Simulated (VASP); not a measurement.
# CeNi5 (P1) in VASP: single point with PBE

Aim: the single point of CeNi5 with PBE.

Program: VASP 6.6.1. These are calculated values, not measurements. Logs are shortened: lines on timing, memory, paths and dates and some standing lists are left out, and cuts for length are marked.

### 1 The cell of the first run

The typed cell holds 6 atoms: a = 4.925 Å, b = 4.991 Å, c = 4.156 Å, α = 90.82°, β = 92.03°, γ = 120.16°.

### 2 Single point, PBE, collinear spin, ferromagnetic start

File INCAR:

```
SYSTEM = CeNi5
PREC = Accurate ; ENCUT = 520
EDIFF = 1E-7 ; ISMEAR = 0
SIGMA = 0.2421 ; LREAL = .FALSE.
LASPH = .TRUE. ; NELM = 150
ALGO = Normal ; ISIF = 2
LWAVE = .FALSE. ; LCHARG = .FALSE.
ISPIN = 2 ; MAGMOM = 1 2 2 2 2 2
LORBIT = 11 ; LMAXMIX = 6
GGA = PE ; NBANDS = 44
LUSENCCL = .FALSE.
```

File KPOINTS:

```
Automatic mesh
0
Gamma
  4 4 4
  0 0.5 0
```

File POSCAR:

```
CeNi5
1.0
    4.9237700000     -0.0266060000     -0.0888900000
   -2.4849260000      4.3278330000     -0.0357780000
   -0.0727660000     -0.0758310000      4.1547030000
Ce Ni
1 5
Direct
    0.0268760000      0.0046430000      0.9877350000
    0.3329890000      0.6762220000      0.0018770000
    0.6850040000      0.3157710000      0.0185530000
    0.5071730000      0.0298610000      0.4939680000
    0.4890370000      0.4736940000      0.4771640000
    0.9849860000      0.4870140000      0.4998980000
```

Potentials or basis: VASP PAW PBE potentials, release 64 (Ce, Ni).

Launch:

```sh
$ cat potpaw_PBE.64/Ce/POTCAR potpaw_PBE.64/Ni/POTCAR > POTCAR
$ mpirun -np 1 vasp_std > vasp.out
```

OUTCAR:

```text
SYSTEM = CeNi5
   PREC = Accurate
   ENCUT = 520
   EDIFF = 1E-7
   ISMEAR = 0
   LREAL = .FALSE.
   LASPH = .TRUE.
   NELM = 150
   ISIF = 2
   ISPIN = 2
   LORBIT = 11
   GGA = PE

 ion  position               nearest neighbor table
   1  0.027  0.005  0.988-   2 2.73   3 2.80   3 2.81   2 2.90   2 2.96   3 2.98   5 3.00   4 3.06

   2  0.333  0.676  0.002-   5 2.50   6 2.50   4 2.51   6 2.61   4 2.65   5 2.68   1 2.73   3 2.76
                             3 2.77   1 2.90   1 2.96   3 3.06
   3  0.685  0.316  0.019-   6 2.32   4 2.38   5 2.46   4 2.47   6 2.56   5 2.70   2 2.76   2 2.77
                             1 2.80   1 2.81   1 2.98   2 3.06
   4  0.507  0.030  0.494-   5 2.26   6 2.31   3 2.38   3 2.47   2 2.51   6 2.64   2 2.65   5 2.73
                             1 3.06
   5  0.489  0.474  0.477-   4 2.26   6 2.41   3 2.46   2 2.50   6 2.52   2 2.68   3 2.70   4 2.73
                             1 3.00
   6  0.985  0.487  0.500-   4 2.31   3 2.32   5 2.41   2 2.50   5 2.52   3 2.56   2 2.61   4 2.64

  LATTYP: Found a triclinic cell.
 ALAT       =     4.9246441825
 B/A-ratio  =     1.9292466148
 C/A-ratio  =     2.4753811377
 COS(alpha) =     0.0044197635
 COS(beta)  =     0.6264566741
 COS(gamma) =     0.7667236738

  Lattice vectors:

 A1 = (   4.9237700000,  -0.0266060000,  -0.0888900000)
 A2 = (   7.3359300000,  -4.4302700000,   4.1015910000)
 A3 = (   7.5081460000,   4.4262830000,  -8.5229640000)

Analysis of symmetry for initial positions (statically):
=====================================================================
 Subroutine PRICEL returns:
 Original cell was already a primitive cell.

 Routine SETGRP: Setting up the symmetry group for a
 triclinic supercell.

 Subroutine GETGRP returns: Found  1 space group operations
 (whereof  1 operations were pure point group operations)
 out of a pool of  2 trial point group operations.

The static configuration has the point symmetry C_1 .

Analysis of symmetry for dynamics (positions and initial velocities):
=====================================================================
 Subroutine PRICEL returns:
 Original cell was already a primitive cell.

 Routine SETGRP: Setting up the symmetry group for a
 triclinic supercell.

 Subroutine GETGRP returns: Found  1 space group operations
 (whereof  1 operations were pure point group operations)
 out of a pool of  2 trial point group operations.

The dynamic configuration has the point symmetry C_1 .

Analysis of structural, dynamic, and magnetic symmetry:
=====================================================================
 Subroutine PRICEL returns:
 Original cell was already a primitive cell.

 Routine SETGRP: Setting up the symmetry group for a
 triclinic supercell.

 Subroutine GETGRP returns: Found  1 space group operations
 (whereof  1 operations were pure point group operations)
 out of a pool of  2 trial point group operations.

The overall configuration has the point symmetry C_1 .

 Subroutine INISYM returns: Found  1 space group operations
 (whereof  1 operations are pure point group operations),
 and found     1 'primitive' translations

----------------------------------------------------------------------------------------

                                     Primitive cell

  volume of cell :      88.2008

  direct lattice vectors                    reciprocal lattice vectors
     4.923770000 -0.026606000 -0.088890000     0.203832099  0.117082120  0.005706906
    -2.484926000  4.327833000 -0.035778000     0.001329701  0.231861176  0.004255183
    -0.072766000 -0.075831000  4.154703000     0.004372445  0.004501636  0.240849834

  length of vectors
     4.924644183  4.990618776  4.156032032     0.235134677  0.231904031  0.240931579

  position of ions in fractional coordinates (direct lattice)
     0.026876000  0.004643000  0.987735000
     0.332989000  0.676222000  0.001877000
     0.685004000  0.315771000  0.018553000
     0.507173000  0.029861000  0.493968000
     0.489037000  0.473694000  0.477164000
     0.984986000  0.487014000  0.499898000

  ion indices of the primitive-cell ions
[... 62 lines left out ...]
   number of dos      NEDOS =    301   number of ions     NIONS =      6
   total plane-waves  NPLWV =  51200
   dimension x,y,z NGX =    40 NGY =   40 NGZ =   32
   dimension x,y,z NGXF=    80 NGYF=   80 NGZF=   64
   ions per type =               1   5
   NGX,Y,Z   is equivalent  to a cutoff of  13.50, 13.32, 12.80 a.u.
   NGXF,Y,Z  is equivalent  to a cutoff of  27.01, 26.65, 25.60 a.u.
 SYSTEM =  CeNi5
   PREC   = accura    normal or accurate (medium, high low for compatibility)
   ISTART =      0    job   : 0-new  1-cont  2-samecut
   ICHARG =      2    charge: 1-file 2-atom 10-const
   ISPIN  =      2    spin polarized calculation?
   LNONCOLLINEAR =      F non collinear calculations
   LSORBIT =      F    spin-orbit coupling
   LASPH  =      T    aspherical Exc in radial PAW
   ENCUT  =  520.0 eV  38.22 Ry    6.18 a.u.   9.16  9.28  7.73*2*pi/ulx,y,z
   NELM   =    150;   NELMIN=  2; NELMDL= -5     # of ELM steps
   EDIFF  = 0.1E-06   stopping-criterion for ELM
   LREAL  =      F    real-space projection
   EDIFFG = 0.1E-05   stopping-criterion for IOM
   NSW    =      0    number of steps for IOM
   IBRION =     -1    ionic relax: 0-MD 1-quasi-New 2-CG
   NFREE  =      0    steps in history (QN), initial steepest desc. (CG)
   ISIF   =      2    stress and relaxation
   ISYM   =      2    0-nonsym 1-usesym 2-fastsym
   POTIM  = 0.5000    time-step for ionic-motion
   TEBEG  =    0.0;   TEEND  =   0.0 temperature during run
   PSTRESS=    0.0 pullay stress
   NELECT =      62.0000    total number of electrons
   NUPDOWN=      -1.0000    fix difference up-down
   EMIN   =  10.00;   EMAX   =-10.00  energy-range for DOS
   EFERMI =   0.00;   METHOD = LEGACY
   ISMEAR =     0;   SIGMA  =   0.24  broadening in eV -4-tet -1-fermi 0-gaus
   EFERMI_NEDOS =   21; number of points for ismear=-14 and -15
   IALGO  =     38    algorithm
   IMIX   =      4    mixing-type and parameters
     AMIX     =   0.40;   BMIX     =  1.00
     AMIX_MAG =   1.60;   BMIX_MAG =  1.00
  volume/ion in A,a.u.               =      14.70        99.20
  Fermi-wavevector in a.u.,A,eV,Ry     =   1.455620  2.750722 28.828417  2.118829
  Thomas-Fermi vector in A             =   2.572633
   LORBIT       =     11    0 simple, 1 ext, 2 COOP (PROOUT), +10 PAW based schemes
   GGA     = PE    functional components
   LHFCALC =     F    Hartree Fock is set to
   AEXX    =    0.0000 exact exchange contribution
   IVDW    =     0    specifies the selected vdW correction
   LEPSILON=     F    determine dielectric tensor
   LRPA    =     F    only Hartree local field effects (RPA)
 spin polarized calculation
 Gauss-broadening in eV      SIGMA  =   0.24
  energy-cutoff  :      520.00
  volume of cell :       88.20
 maximum number of plane-waves:      2391
 NGX is ok and might be reduce to    40
   NGX = 19   NGY = 19   NGZ = 15

 number of electron      62.0000006 magnetization      -0.0567012

 number of electron      62.0000006 magnetization       0.0622883

 Free energy of the ion-electron system (eV)
  ---------------------------------------------------
  ext. energy  EPLUGINS =         0.00000000
  ---------------------------------------------------
  free energy    TOTEN  =       -34.85499633 eV

  energy without entropy =      -34.62169529  energy(sigma->0) =      -34.73834581

 E-fermi :   8.1733     XC(G=0): -12.0809

 val. band max:        8.1725818907   @ k =   0.5000   0.1250   0.5000
 cond. band min:       8.1771709827   @ k =   0.0000   0.1250   0.5000
 fundamental gap:      0.0045890920
 Fermi energy:         8.1733030028

 spin component 1

 k-point     1 :       0.0000    0.1250    0.0000
  band No.  band energies     occupation
      1     -26.1423      1.00000
      2      -9.0074      1.00000
      3      -8.9739      1.00000
      4      -8.8062      1.00000
      5       1.0698      1.00000
      6       4.3444      1.00000
[... 1093 lines left out ...]
     42      10.2947      0.00000
     43      11.4370      0.00000

 [... further k-points ...]

 spin component 2

 k-point     1 :       0.0000    0.1250    0.0000
  band No.  band energies     occupation
      1     -26.1567      1.00000
      2      -9.0192      1.00000
      3      -8.9862      1.00000
      4      -8.8195      1.00000
      5       1.0678      1.00000
      6       4.3556      1.00000
[... 1093 lines left out ...]
     42      10.2980      0.00000
     43      11.4394      0.00000

 [... further k-points ...]

 [bands above 43 left out]

------------------------ aborting loop because EDIFF is reached ----------------------------------------

  FORCE on cell =-STRESS in cart. coord.  units (eV):
  Direction    XX          YY          ZZ          XY          YZ          ZX
  --------------------------------------------------------------------------------------
  -------------------------------------------------------------------------------------
  Total       -2.0500638     -2.2763879     -4.4039184     -0.0631998      0.8903235      1.1339305
  in kB      -37.2396493    -41.3508533    -79.9976951     -1.1480327     16.1728306     20.5979808
  external PRESSURE =     -52.8627326 kB  Pullay stress =       0.0000000 kB

 VOLUME and BASIS-vectors are now :
 -----------------------------------------------------------------------------
  energy-cutoff  :      520.00
  volume of cell :       88.20
      direct lattice vectors                 reciprocal lattice vectors
     4.923770000 -0.026606000 -0.088890000     0.203832099  0.117082120  0.005706906
    -2.484926000  4.327833000 -0.035778000     0.001329701  0.231861176  0.004255183
    -0.072766000 -0.075831000  4.154703000     0.004372445  0.004501636  0.240849834

 POSITION                                       TOTAL-FORCE (eV/Angst)
 -----------------------------------------------------------------------------------
      0.04892     -0.05552      4.10119        -0.435884     -0.191373     -0.101343
     -0.04094      2.91757     -0.04599         0.176943     -0.035864     -0.187770
      2.58678      1.34697      0.00489        -0.209657      0.266161     -1.074065
      2.38706      0.07828      2.00614         0.310116     -2.184794      0.417014
      1.19609      2.00087      1.92206        -0.892669      1.227996      0.536081
      3.60328      2.04360      1.97195         1.051150      0.917874      0.410083
 -----------------------------------------------------------------------------------
    total drift:                               -0.000028      0.000028     -0.000751

  FREE ENERGIE OF THE ION-ELECTRON SYSTEM (eV)
  ---------------------------------------------------
  free  energy   TOTEN  =       -34.8549963327 eV

  energy  without entropy=      -34.6216952899  energy(sigma->0) =      -34.73834581

 total charge

# of ion       s       p       d       f       tot
--------------------------------------------------
    1        2.054   5.690   0.906   0.991   9.641
    2        0.503   0.372   8.345   0.000   9.220
    3        0.534   0.423   8.360   0.000   9.318
    4        0.526   0.442   8.328   0.000   9.296
    5        0.510   0.407   8.325   0.000   9.242
    6        0.517   0.437   8.319   0.000   9.273
--------------------------------------------------
tot          4.645   7.771  42.582   0.991  55.989

 magnetization (x)

# of ion       s       p       d       f       tot
--------------------------------------------------
    1       -0.000  -0.000  -0.004  -0.025  -0.030
    2       -0.000  -0.001   0.016   0.000   0.015
    3       -0.000  -0.001   0.017   0.000   0.015
    4       -0.000  -0.001   0.025   0.000   0.024
    5       -0.000  -0.001   0.024   0.000   0.023
    6       -0.000  -0.001   0.024   0.000   0.023
--------------------------------------------------
tot         -0.001  -0.004   0.102  -0.025   0.071
```

Run time: 9.2 min. Hardware: 1 × NVIDIA H100 80GB with 1 thread of AMD EPYC 7R13 (Zen 3), shared host; peak memory 1.4 GiB.

What came out:

* Free energy: -34.8550 eV
* Pressure: -5.3 GPa
* Largest force: 2.246 eV/Å
* Net moment: 0.06 μB per cell
* Site moments: Ce -0.03; Ni +0.01, +0.02 (each value once) μB
* Valence electrons inside the program's atomic spheres: Ce 9.64; Ni 9.22, 9.32, 9.30, 9.24, 9.27

Forces in eV/Å, atoms in the order of the input:
```
Ce  -0.436 -0.191 -0.101
Ni   0.177 -0.036 -0.188
Ni  -0.210  0.266 -1.074
Ni   0.310 -2.185  0.417
Ni  -0.893  1.228  0.536
Ni   1.051  0.918  0.410
```

Stress tensor (GPa, compression positive):
```
-3.72 -0.11  2.06
-0.11 -4.14  1.62
 2.06  1.62 -8.00
```

Caveat: the k points lie up to 0.38 Å⁻¹ apart; the magnetic or orbital state may not be the lowest; spin-orbit coupling is left out, which moves the levels of the heavy elements; semilocal functionals describe open f shells poorly, which spoils levels, moments and volumes; forces of over 1 eV/Å act on the atoms, so gaps and moduli don't describe the material at rest. The state reached can hang on the start; a lower one may exist.
